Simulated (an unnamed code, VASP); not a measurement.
**Cross-check of PtSe2 between VASP and the unnamed code**

One calculation is typed for both programs; each brings its own data sets. How far apart do they land? The cell is taken from a series of runs on this material, whose earlier steps may have relaxed, scaled, displaced or heated it; both programs get it as it stands.

Calculated with the unnamed code; plane waves, with VASP 6.6.1 beside it; LDA.

## (1) The structure

The cell holds 3 atoms: 1 Pt and 2 Se. Its edges and angles: a = 3.675 Å, b = 3.675 Å, c = 28.400 Å, α = 90.0°, β = 90.0°, γ = 120.0°. Vacuum lies along c.

## (2) the unnamed code: single point, LDA, pair 1

The unnamed code runs on its default PAW (the set named soft_2) files.

A single point takes one fixed geometry, so differences don't come from the geometry; what else differs is listed under the comparison.

input.yaml reads:

```yaml
crystal:
  lattice:
    - [3.6754923933, 0.0, 0.0]
    - [-1.8377461967, 3.183069784, 0.0]
    - [0.0, 0.0, 28.4]
  atoms:
    - { symbol: Pt, position: [0.0, 0.0, 0.5] }
    - { symbol: Se, position: [0.3333333333, 0.6666666667, 0.5453674991] }
    - { symbol: Se, position: [0.6666666667, 0.3333333333, 0.4546325009] }
  periodic: [true, true, false]
kpoints:
  mp_grid: { grid: [6, 6, 1] }
  band_path:
    path:
      - [0, 0, 0]
      - [0.5, 0, 0]
      - [0.3333333333333, 0.3333333333333, 0]
      - [0, 0, 0]
    npoints: 10
hamiltonian:
  xc: lda
scf:
  occupations: { method: fermi_dirac, width: 0.02 }
  n_extra_bands: 5
output:
  eigenvalues: true
  forces: true
  stress: true
  write_density: true
  write_potential: true
  elf: true
  volumetric_format: npy
```

Launch:

```
dft run input.yaml --threads 3 --pin off --max-ram 92160MiB --backend cuda --events-out ev --progress --plain --runs-dir out --devices 1 --max-vram 13GiB
```

Numbers of over 12 decimals in the logs are rounded to 6 here.

The program printed:

```text
scf.n_extra_bands = 5 over 25 filled bands (N_el = 50.0): the run solves 30 bands
GPUs: using 1 of 1 available (devices: 1).
Engine: dft, x86_64-unknown-linux-gnu
Pseudopotentials: kind: paw
Pseudopotential: Pt, paw, valence charge 18, recommended cutoff 420 eV (normal), Pt.paw
Pseudopotential: Se, paw, valence charge 16, recommended cutoff 420 eV (normal), Se.paw
Functional definition: SPW92
  exchange = slater_x
  correlation = pw_c
device memory: the entry about to start is reckoned to put 4.2 GiB on a device that reports 38.7 GiB free (of which the cap on the GPU budget leaves the run 13.0 GiB)
GPU FFT provider: cuFFT
GPU libraries: cuBLAS 13.8.2, cuFFT 12.4.0, cuSOLVER 12.3.4
Crystal: 3 atoms, lattice volume = 332.262 Å³
Basis set: ecut = 420 eV, 6503 PW (Γ)
Bands: 30, of which v1, the nominal top of the filled ones, is band 25 counted from 1 (24 counted from 0)
Symmetry: 12 space group operations
Space group: P-3m1 (ITA 164), of the structure as read, at distance tolerance 6.9e-5 Å
k-points: 7 of 36
Non-local potential: Pt, projectors of the file, l = 0: 3, l = 1: 2, l = 2: 2, l = 3: 1
Non-local potential: Se, projectors of the file, l = 0: 2, l = 1: 2, l = 2: 3, l = 3: 1
PAW form: soft (Blöchl's): semilocal exchange-correlation on the pseudo side does not see the compensation charge
PAW frozen core: Pt, regenerated for the run's functional, and the local potential with it (the file was generated under x = pbe(κ = 0.804, μ = 0.219515), c = pbe(β = 0.066725))
PAW frozen core: Se, regenerated for the run's functional, and the local potential with it (the file was generated under x = pbe(κ = 0.804, μ = 0.219515), c = pbe(β = 0.066725))
PAW one-centre angular grid: Pt, 590 points (default); XC on 64 Gauss nodes
PAW one-centre angular grid: Se, 590 points (default); XC on 64 Gauss nodes
Initial density: superposition of atomic densities (neutral atoms: chi_scale 0, normalization atom), corrected by the library's trained network
Initial wavefunctions: pseudopotential atomic-orbital guess
GPU buffer pool allocated for 120000 grid points (all kernels)
GPU transforms: local potential and band sums: pruned to the plane-wave sphere, on 25×25×192
Functional: x = slater, c = lda
SCF iter   1: F=—  HF=-23012.502449 eV  |F-HF|=—  |Δ(HF+E_count)|=         —  Δρ=2.34e-3  dr2=9.74e-3  ethr=1.77e-3  ⟨swp⟩=14.1  Hψ=1402  notcnv=0
preconditioner: auto → Resta (q_TF=auto, 1.990 Å⁻¹)  ε∞=2.0  [insulator: Δε(μ)=1.699 eV  Ē_g=9.623 eV  σ=0.020 eV  W_gap=1.00  n_scr=34 (ndim 8)  ℏωp=9.6 eV  f_vac=0.783  D(μ)=0.00/eV (n_scr^D=0)  ε∞_Penn≈2.0  vacuum switching on, ρ_ref=6.7e-3 e/Å³]
SCF iter   2: F=—  HF=-23012.496591 eV  |F-HF|=—  |Δ(HF+E_count)|=   5.86e-3  Δρ=1.15e-3  dr2=2.97e-3  ethr=1.95e-5  ⟨swp⟩=4.4  Hψ=618  notcnv=0  defer=7
SCF iter   3: F=—  HF=-23012.496687 eV  |F-HF|=—  |Δ(HF+E_count)|=   9.58e-5  Δρ=7.08e-4  dr2=1.90e-3  ethr=5.94e-6  ⟨swp⟩=3.6  Hψ=422  notcnv=0  defer=7
SCF iter   4: F=—  HF=-23012.496477 eV  |F-HF|=—  |Δ(HF+E_count)|=   2.10e-4  Δρ=1.77e-4  dr2=5.38e-5  ethr=3.79e-6  ⟨swp⟩=2.9  Hψ=325  notcnv=0  defer=7
SCF iter   5: F=—  HF=-23012.496646 eV  |F-HF|=—  |Δ(HF+E_count)|=   1.69e-4  Δρ=3.22e-5  dr2=3.25e-6  ethr=1.08e-7  ⟨swp⟩=3.4  Hψ=350  notcnv=0  defer=7
SCF iter   6: F=—  HF=-23012.496647 eV  |F-HF|=—  |Δ(HF+E_count)|=   7.43e-7  Δρ=7.41e-6  dr2=2.78e-7  ethr=6.51e-9  ⟨swp⟩=4.0  Hψ=485  notcnv=0  defer=7
SCF iter   7: F=-23012.496647 eV  HF=-23012.496647 eV  |F-HF|=4.00e-10  |Δ(HF+E_count)|=   6.22e-9  Δρ=1.50e-6  dr2=9.55e-9  ethr=2.00e-10  ⟨swp⟩=24.1  Hψ=2150  notcnv=0
SCF 1 converged in 7 iterations: F = -23012.496647 eV  dr2 = 9.55e-9
  greatest PAW one-centre occupation: 1.000 electrons in one spin orbital (limit 2), on the Se atom at site 2 (counted from 0), in its partial waves of l = 2
device memory: the entry about to start is reckoned to put 3.0 GiB on a device that reports 40.8 GiB free (of which the cap on the GPU budget leaves the run 13.0 GiB)
NSCF: frozen V_eff on 31 k-points
WARN: The output density's exchange-correlation potential varies sharply where the density is thin. Do not read a vacuum level from v_tot or v_xc, or from such a field of the output density. On a cell that repeats whose density bears no net charge and no dipole along the vacuum's axis use v_es (v_loc + v_h of the components); under efield.dipole_correction with no amplitude use v_es + v_field, which holds any externa [...]
SCF converged after 7 iterations
Free energy (F): -23012.496647 eV
Harris-Foulkes:  -23012.496647 eV  (|F-HF|=4.00e-10)
Internal energy: -23012.496647 eV  (E = F + TS)
E sigma→0 (E₀):  -23012.496647 eV
Fermi energy:    -5.088628 eV
--- Per-component energies (eV) ---
  E_band       = -1867.660221
  E_kinetic    = 877.476419
  E_local      = -118670.321017  (includes V_loc(G=0)·N_el)
  E_nonlocal   = -970.605253
  E_hartree    = 58633.215814
  E_xc         = -467.907671
  E_vxc        = -500.180536  (∫ρ·V_xc dr)
  E_paw        = -12832.781882  (= ΣΔE_a)
  E_vpaw       = 129.546600  (= ΣTr[D̂ρ^β])
  E_aug_tail   = -0.001013  (compensation charges beyond the density's cutoff)
  E_ewald      = 50413.529362
  E_core_change = 4.898594  (= ΣΔE_core)
  E_smearing   = -0.000000  (= −TS)
  E_closure    = 0.000000  (closes the sum)
  Σ components = -23012.496647   (vs F -23012.496647, Δ=0.00e0)
--- Forces (eV/Å), atoms counted from 1 ---
  atom   1  Pt     0.00000000     0.00000000     0.00000000
  atom   2  Se     0.00000000     0.00000000    -0.00034013
  atom   3  Se    -0.00000000     0.00000000     0.00034013
  max |Σ_I F_I| component: 5.42e-20 eV/Å
--- 2D stress c σ (N/m, compression-positive) ---
       -0.006298       0.000000       0.000000
        0.000000      -0.006298       0.000000
        0.000000       0.000000       0.000000
  P = ½ c Tr σ = -0.0063 N/m
--- Band table (eV; the first three rows and the last of 7) ---
  k-point 0: bands = [... 21 lower, -7.1733, -6.6081, -5.9234, -5.9234, -2.7771, -2.7771, -1.3256 (-1.3257°), -0.6705, ... 1 higher]
  k-point 1: bands = [... 21 lower, -7.9379, -6.1744, -6.0949, -5.9941, -4.2435, -3.1356, -0.4467 (-0.4473°), -0.1007, ... 1 higher]
  k-point 2: bands = [... 21 lower, -8.3163, -7.3506, -6.8165, -6.5055, -4.0724, -3.1812, -0.9699, 0.6915, ... 1 higher]
  k-point 6: bands = [... 21 lower, -8.5973, -8.3020, -6.9174, -6.9174, -4.0860, -4.0860, 0.2979, 2.2674, ... 1 higher]
  ° read free of the cell's end (the report's vacuum.weakly_bound_levels)
```

Run time: 14 s. Hardware: 1 × NVIDIA H100 80GB HBM3 (shared by up to 6 runs) with 3 threads of AMD EPYC 7R13 (Zen 3), shared host; peak memory 0.99 GiB.

The column dr2 measures how far the density is from self-consistency, as an energy; F and HF (Harris–Foulkes) agree once it is small.

## (3) VASP: single point, LDA, pair 1

The same cell, functional (in two slightly different forms), mesh and smearing now go to VASP, with its own data sets.

Lines of VASP's logs that name or quote its potential files are left out.

INCAR reads:

```
SYSTEM = PtSe2
PREC = Accurate
ENCUT = 400
EDIFF = 1E-06
NELM = 120
ISMEAR = -1
SIGMA = 0.02
LREAL = .FALSE.
ALGO = Normal
GGA = PW92
NBANDS = 17
LASPH = .TRUE.
LORBIT = 11
LWAVE = .FALSE.
LCHARG = .FALSE.
ISIF = 2
LDIPOL = .TRUE.
IDIPOL = 3
DIPOL = 0.5 0.5 0.5
LVHAR = .TRUE.
GGA_COMPAT = .FALSE.
EFERMI = MIDGAP
NELMDL = -8
KPAR = 2
```

POSCAR reads:

```
PtSe2
1.0
    3.6754923933      0.0000000000      0.0000000000
   -1.8377461967      3.1830697840      0.0000000000
    0.0000000000      0.0000000000     28.4000000000
Pt Se
1 2
Direct
    0.0000000000      0.0000000000      0.5000000000
    0.3333333333      0.6666666667      0.5453674991
    0.6666666667      0.3333333333      0.4546325009
```

KPOINTS reads:

```
Automatic mesh
0
Gamma
6 6 1
0 0 0
```

The projector-augmented-wave data sets are Pt and Se (LDA family, release 64).

Launch:

```
mpirun -np 2 vasp_std
```

The program printed:

```text
[banner, memory and clock lines left out]
running    2 mpi-ranks, on    1 nodes
 distrk:  each k-point on    1 cores,    2 groups
 distr:  one band on    1 cores,    1 groups

 POSCAR found type information on POSCAR PtSe
 POSCAR found :  2 types and       3 ions
|                                                                             |
|               ----> ADVICE to this user running VASP <----                  |
|                                                                             |
|     You enforced a specific xc type in the INCAR file but a different       |
|     [... a line on the potential file left out ...]
|     I HOPE YOU KNOW WHAT YOU ARE DOING!                                     |
|                                                                             |

 LDA part: xc-table for (Slater(with rela. corr.)+PW92), standard interpolation
 POSCAR, INCAR and KPOINTS ok, starting setup
 FFT: planning ... GRIDC
 FFT: planning ... GRID_SOFT
 FFT: planning ... GRID
 WAVECAR not read
 entering main loop
       N       E                     dE             d eps       ncg     rms          rms(c)
DAV:   1     0.164246041852E+03    0.16425E+03   -0.62916E+03   238   0.757E+02
DAV:   2     0.212798261965E+01   -0.16212E+03   -0.15294E+03   368   0.151E+02
DAV:   3    -0.173712079368E+02   -0.19499E+02   -0.19386E+02   295   0.674E+01
DAV:   4    -0.177097549765E+02   -0.33855E+00   -0.33790E+00   298   0.107E+01
DAV:   5    -0.177154593072E+02   -0.57043E-02   -0.57016E-02   316   0.132E+00
DAV:   6    -0.177156387254E+02   -0.17942E-03   -0.17942E-03   345   0.223E-01
DAV:   7    -0.177156435030E+02   -0.47776E-05   -0.47774E-05   315   0.319E-02
DAV:   8    -0.177156437864E+02   -0.28339E-06   -0.28332E-06   320   0.722E-03    0.135E+01
DAV:   9    -0.170101026603E+02    0.70554E+00   -0.44666E+00   259   0.190E+01    0.717E+00
DAV:  10    -0.168841661582E+02    0.12594E+00   -0.14234E+00   265   0.113E+01    0.323E+00
DAV:  11    -0.168060656239E+02    0.78101E-01   -0.13962E-01   283   0.386E+00    0.644E-01
DAV:  12    -0.168039968858E+02    0.20687E-02   -0.27633E-02   309   0.124E+00    0.221E-01
DAV:  13    -0.168041182534E+02   -0.12137E-03   -0.97279E-04   329   0.198E-01    0.262E-01
DAV:  14    -0.168041134731E+02    0.47803E-05   -0.11601E-03   301   0.301E-01    0.176E-01
DAV:  15    -0.168041408451E+02   -0.27372E-04   -0.88275E-05   301   0.802E-02    0.121E-01
DAV:  16    -0.168041311602E+02    0.96849E-05   -0.18955E-05   303   0.301E-02    0.971E-02
DAV:  17    -0.168041444101E+02   -0.13250E-04   -0.34858E-05   266   0.315E-02    0.451E-02
DAV:  18    -0.168041495051E+02   -0.50950E-05   -0.87107E-07   273   0.568E-03    0.399E-02
DAV:  19    -0.168041722648E+02   -0.22760E-04   -0.17248E-05   257   0.225E-02    0.417E-03
DAV:  20    -0.168041807347E+02   -0.84699E-05   -0.13541E-06   253   0.559E-03    0.673E-03
DAV:  21    -0.168041839440E+02   -0.32092E-05   -0.13708E-07   254   0.206E-03    0.450E-03
DAV:  22    -0.168041881515E+02   -0.42075E-05   -0.25907E-07   220   0.336E-03    0.338E-03
DAV:  23    -0.168041912615E+02   -0.31100E-05   -0.11054E-07   245   0.116E-03    0.168E-03
DAV:  24    -0.168041920730E+02   -0.81154E-06   -0.28850E-08   246   0.673E-04
   1 F= -.16804192E+02 E0= -.16804192E+02  d E =-.187844E-18
```

OUTCAR, selected parts (step 3):

```text
ion  position               nearest neighbor table
   1  0.000  0.000  0.500-   2 2.48   3 2.48   3 2.48   2 2.48   3 2.48   2 2.48
   2  0.333  0.667  0.545-   1 2.48   1 2.48   1 2.48
   3  0.667  0.333  0.455-   1 2.48   1 2.48   1 2.48

  LATTYP: Found a hexagonal cell.
 ALAT       =     3.6754923933
 C/A-ratio  =     7.7268558770

 Subroutine GETGRP returns: Found 12 space group operations
 (whereof 12 operations were pure point group operations)

The static configuration has the point symmetry D_3d.

 Found      7 irreducible k-points:

   k-points           NKPTS =      7   k-points in BZ     NKDIM =      7   number of bands    NBANDS=     17

   dimension x,y,z NGX =    24 NGY =   24 NGZ =  192
   dimension x,y,z NGXF=    48 NGYF=   48 NGZF=  384

   ENCUT  =  400.0 eV  29.40 Ry    5.42 a.u.   5.99  5.99 46.31*2*pi/ulx,y,z

   NELECT =      22.0000    total number of electrons

 k-points in reciprocal lattice and weights: Automatic mesh
   0.00000000  0.00000000  0.00000000       0.028
   0.16666667 -0.00000000  0.00000000       0.167
   0.33333333  0.00000000  0.00000000       0.167
   0.50000000 -0.00000000  0.00000000       0.083
   0.16666667  0.16666667  0.00000000       0.167
   0.33333333  0.16666667  0.00000000       0.333
   0.33333333  0.33333333  0.00000000       0.056

 dipolmoment           0.000000      0.000000      0.000000 electrons x Angstroem

 average (electrostatic) potential at core
       1 -78.0848       2 -68.0097       3 -68.0097

 E-fermi :  -3.0059

 k-point     1 :       0.0000    0.0000    0.0000
  band No.  band energies     occupation
    ...
      7      -6.8874      2.00000
      8      -5.0830      2.00000
      9      -4.5314      2.00000
     10      -3.8429      2.00000
     11      -3.8429      2.00000
     12      -0.7016      0.00000
     13      -0.7016      0.00000
     14       0.7805      0.00000
     15       1.4042      0.00000
     16       1.8368      0.00000
    ...

 k-point     2 :       0.1667   -0.0000    0.0000
  band No.  band energies     occupation
    ...
      7      -7.0611      2.00000
      8      -5.8487      2.00000
      9      -4.0974      2.00000
     10      -4.0162      2.00000
     11      -3.9153      2.00000
     12      -2.1688      0.00000
     13      -1.0613      0.00000
     14       1.6476      0.00000
     15       1.9770      0.00000
     16       2.4689      0.00000
    ...

 k-point     3 :       0.3333    0.0000    0.0000
  band No.  band energies     occupation
    ...
      7      -6.9818      2.00000
      8      -6.2357      2.00000
      9      -5.2733      2.00000
     10      -4.7413      2.00000
     11      -4.4259      2.00000
     12      -2.0028      0.00000
     13      -1.1061      0.00000
     14       1.1237      0.00000
     15       2.7812      0.00000
     16       3.0934      0.00000
    ...

  Total        0.1090209      0.1090209      0.0735683     -0.0000000      0.0000000      0.0000000
  in kB        0.5257027      0.5257027      0.3547492     -0.0000000      0.0000000      0.0000000
  external PRESSURE =       0.4687182 kB  Pullay stress =       0.0000000 kB

  energy-cutoff  :      400.00
  volume of cell :      332.26
      direct lattice vectors                 reciprocal lattice vectors
     3.675492393  0.000000000  0.000000000     0.272072390  0.157081068  0.000000000
    -1.837746197  3.183069784  0.000000000     0.000000000  0.314162135  0.000000000
     0.000000000  0.000000000 28.400000000     0.000000000  0.000000000  0.035211268

 POSITION                                       TOTAL-FORCE (eV/Angst)
 -----------------------------------------------------------------------------------
      0.00000      0.00000     14.20000        -0.000000      0.000000     -0.000000
     -0.00000      2.12205     15.48844         0.000000     -0.000000      0.037336
      1.83775      1.06102     12.91156         0.000000      0.000000     -0.037336
 -----------------------------------------------------------------------------------
    total drift:                               -0.000000     -0.000000      0.000000

  FREE ENERGIE OF THE ION-ELECTRON SYSTEM (eV)
  ---------------------------------------------------
  free  energy   TOTEN  =       -16.8041920730 eV

  energy  without entropy=      -16.8041920730  energy(sigma->0) =      -16.80419207

 vacuum level on the upper side and lower side of the slab         2.088         2.088

 total charge
# of ion       s       p       d       tot
------------------------------------------
    1        0.699   0.745   8.046   9.491
    2        1.480   2.269   0.063   3.812
    3        1.480   2.269   0.063   3.812
--------------------------------------------------
tot          3.660   5.282   8.173  17.115

[... 3 further parts left out ...]
```

## (4) Comparison

Known differences besides the potentials themselves: the unnamed code cuts the interaction across the vacuum, VASP repeats the sheet with a dipole correction (LDIPOL); the data sets hold 50 valence electrons in the unnamed code (on its default PAW (the set named soft_2) files) and 22 in VASP; the cutoff is 420 eV in the unnamed code and 400 eV in VASP; VASP's log shows a relativistic correction to its local exchange, the unnamed code's none. Total energies have different zeros and are not compared.

The two programs side by side:

```csv
quantity,unnamed code,VASP,difference
gap on the k mesh (eV),1.680,1.674,+0.006
```

The largest component of a force difference here is 38 meV/Å. A gap on the mesh is an upper bound, since the band edges may lie between its points; neither run holds spin-orbit coupling, which can move the band edges of a compound of Pt. Where the cell holds vacuum, a pressure given here is an average over it and none of the material.

## (5) Further runs

Further runs change the set-up of one program: the unnamed code's method, potentials or start, or VASP's data sets, cutoff or form of LDA. The table gives the unnamed code less VASP for each quantity, since a change that brings one quantity closer may part another.

```csv
run,r.m.s. force difference (meV/Å),gap on the k mesh (eV)
as above,18,0.0059
VASP with the data sets Pt and Se_sv_GW and a cutoff of 620 eV,10,0.0057
```

## (6) the unnamed code: single point, LDA, pair 2

A single point takes one fixed geometry, so differences don't come from the geometry; what else differs is listed under the comparison. This pair takes another cell of the material, with 6 atoms against 3 for the pair before.

The cell is taken from a series of runs on this material, whose earlier steps may have relaxed, scaled, displaced or heated it; both programs get it as it stands.

input.yaml reads:

```yaml
crystal:
  lattice:
    - [3.707607627, 0.0, 0.0]
    - [-1.8538038135, 3.2108823923, 0.0]
    - [0.0, 0.0, 37.9]
  atoms:
    - { symbol: Pt, position: [0.0, 0.0, 0.4372229916] }
    - { symbol: Se, position: [0.3333333333, 0.6666666667, 0.4704686262] }
    - { symbol: Se, position: [0.6666666667, 0.3333333333, 0.4032455286] }
    - { symbol: Pt, position: [0.0, 0.0, 0.5627770084] }
    - { symbol: Se, position: [0.3333333333, 0.6666666667, 0.5967544714] }
    - { symbol: Se, position: [0.6666666667, 0.3333333333, 0.5295313738] }
  periodic: [true, true, false]
kpoints:
  mp_grid: { grid: [9, 9, 1] }
hamiltonian:
  xc: lda
scf:
  occupations: { method: fixed }
  n_extra_bands: 6
output:
  eigenvalues: true
  forces: true
  stress: true
  band_densities: [{ e_range: [-0.08, 0] }, { e_range: [0.1, 0.23] }]
  volumetric_format: npy
```

Launch:

```
dft run input.yaml --threads 3 --pin off --max-ram 92160MiB --backend cuda --events-out ev --progress --plain --runs-dir out --devices 1 --max-vram 13GiB
```

The program printed:

```text
[...]
GPUs: using 1 of 1 available (devices: 1).
[...]
GPU FFT provider: cuFFT
GPU libraries: cuBLAS 13.8.2, cuFFT 12.4.0, cuSOLVER 12.3.4
Crystal: 6 atoms, lattice volume = 451.188 Å³
Basis set: ecut = 420 eV, 8827 PW (Γ)
Bands: 56, of which v1, the nominal top of the filled ones, is band 50 counted from 1 (49 counted from 0)
Symmetry: 12 space group operations
[...]
k-point 11: bands = [... 46 lower, -7.3046, -7.3046, -6.8026, -6.8026, -4.6015, -4.6015, -3.2808, -3.2808, ... 2 higher]
--- Band densities, each state counted as filled ---
  window                                       electrons  max residual (eV)  cut levels
  e_range: [-0.08, 0]                           0.148148             1.1e-6           0
  e_range: [0.1, 0.23]                          0.000000                  -           0
[key lines of the parts left out:]
SCF converged after 8 iterations
Free energy (F): -46025.240683 eV
Fermi energy:    -4.955480 eV
P = ½ c Tr σ = 0.1231 N/m
```

The job ended after 20 s (1 × NVIDIA H100 80GB HBM3 (shared by up to 6 runs) with 3 threads of AMD EPYC 7R13 (Zen 3), shared host; peak memory 1.1 GiB).

[end of part 1 of 2]

[Lines on the potential files, build, host, timing and source positions are cut from VASP's logs without a mark.]

[Logs are printed without paths, hosts, clocks, repeated set-up lines and the standing remarks that a program may print on its own settings, such as how far it seeks lower states.]

[Hosts, paths, dates, database ids (printed as entryN), source tags and the programs' standing remarks are cut or masked in the printed files.]

[VASP runs that did not converge can be left out without a line of their own.]
